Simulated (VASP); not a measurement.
All values below come from AM05 GGA, VASP's PBE PAW potentials (set 64) (plane waves; VASP 6.6.1).

VASP input:

### INCAR
```
SYSTEM=Er
PREC=Accurate; ENCUT=520; LREAL=.FALSE.
LASPH=.TRUE.; ICHARG=11
EDIFF=1E-7; NELM=100; ALGO=Normal
LMAXMIX=6
ISMEAR=0; SIGMA=0.05
GGA=AM
LWAVE=.FALSE.; LCHARG=.FALSE.; LORBIT=11
```

KPOINTS:
```
k-points along high-symmetry lines
10
Line-mode
Reciprocal
  0.000000   0.000000   0.000000 ! GAMMA
  0.000000   0.500000   0.000000 ! M

  0.000000   0.500000   0.000000 ! M
 -0.333333   0.666667   0.000000 ! K

 -0.333333   0.666667   0.000000 ! K
  0.000000   0.000000   0.000000 ! GAMMA

  0.000000   0.000000   0.000000 ! GAMMA
  0.000000   0.000000   0.500000 ! A

  0.000000   0.000000   0.500000 ! A
  0.000000   0.500000   0.500000 ! L

  0.000000   0.500000   0.500000 ! L
 -0.333333   0.666667   0.500000 ! H

 -0.333333   0.666667   0.500000 ! H
  0.000000   0.000000   0.500000 ! A

  0.000000   0.500000   0.500000 ! L
  0.000000   0.500000   0.000000 ! M

 -0.333333   0.666667   0.500000 ! H
 -0.333333   0.666667   0.000000 ! K
```

**POSCAR**
```
Er
3.5332760
  0.5000000944  -0.8660254463   0.0000000000
  0.5000000944   0.8660254463   0.0000000000
  0.0000000000   0.0000000000   1.5401826570
Er
2
Cart
  0.5000000944   0.2886757261   0.3850456643
  0.5000000944  -0.2886757261   1.1551369928
```

POTCAR, in this order: Er_3 (PBE.64 set). Program: vasp_std. Read from the step before: CHGCAR.

Output

**OSZICAR**
```
       N       E                     dE             d eps       ncg     rms          rms(c)
DAV:   1     0.479620470587E+02    0.47962E+02   -0.87526E+03  3882   0.137E+03
DAV:   2    -0.691805176295E+01   -0.54880E+02   -0.53415E+02  3915   0.553E+02
DAV:   3    -0.960250232883E+01   -0.26845E+01   -0.24924E+01  4175   0.615E+01
DAV:   4    -0.972090984226E+01   -0.11841E+00   -0.10793E+00  4140   0.107E+01
DAV:   5    -0.972542108805E+01   -0.45112E-02   -0.43485E-02  4071   0.204E+00
DAV:   6    -0.972560138629E+01   -0.18030E-03   -0.17955E-03  3984   0.396E-01
DAV:   7    -0.972561142221E+01   -0.10036E-04   -0.10025E-04  4074   0.793E-02
DAV:   8    -0.972561210718E+01   -0.68497E-06   -0.68485E-06  3294   0.192E-02
DAV:   9    -0.972561216416E+01   -0.56981E-07   -0.57026E-07  2790   0.622E-03
   1 F= -.97256122E+01 E0= -.97231737E+01  d E =-.487692E-02
```

OUTCAR:
```
 val. band max:        3.0809219864   @ k =   0.0000   0.5000   0.4444

 cond. band min:       3.1787624736   @ k =   0.0000   0.3333   0.0000



 k-point     1 :       0.0000    0.0000    0.0000
  band No.  band energies     occupation
      1     -21.8911      2.00000
      2     -21.3093      2.00000
      3     -21.3093      2.00000
      4     -21.1880      2.00000
      5     -21.1880      2.00000
      6     -21.1295      2.00000
      7      -2.5097      2.00000
      8       0.7760      2.00000
      9       4.3477      0.00000
     10       5.0348      0.00000
     11       5.0348      0.00000
     12       5.6072      0.00000
     13       5.8265      0.00000

 k-point     2 :       0.0000    0.0556    0.0000
  band No.  band energies     occupation
      1     -21.8843      2.00000
      2     -21.3223      2.00000
      3     -21.3140      2.00000
      4     -21.2021      2.00000
      5     -21.1895      2.00000
      6     -21.1330      2.00000
      7      -2.4331      2.00000
      8       0.8505      2.00000
      9       4.2580      0.00000
     10       4.8162      0.00000
     11       5.1090      0.00000
     12       5.7346      0.00000
     13       5.8158      0.00000

 k-point     3 :       0.0000    0.1111    0.0000
  band No.  band energies     occupation
      1     -21.8643      2.00000
      2     -21.3599      2.00000
      3     -21.3272      2.00000
      4     -21.2420      2.00000
      5     -21.1940      2.00000
      6     -21.1435      2.00000
      7      -2.2079      2.00000
      8       1.0646      2.00000
      9       4.0096      0.00000
     10       4.4062      0.00000
     11       5.3251      0.00000
     12       5.4885      0.00000
     13       5.8994      0.00000

 k-point     4 :       0.0000    0.1667    0.0000
  band No.  band energies     occupation
      1     -21.8324      2.00000
      2     -21.4176      2.00000
      3     -21.3469      2.00000
      4     -21.3018      2.00000
...
```

The 4f electrons are frozen in the core of the lanthanide potential, so the 4f levels and their magnetism are missing. The density is held fixed in this step, so its total energy and stress have no physical meaning.

The crystal is Er in the hcp structure, a metal: bands cross the Fermi level, so the printed valence band maximum and conduction band minimum are only the sampled levels next to it and don't bound a gap. It was relaxed first.
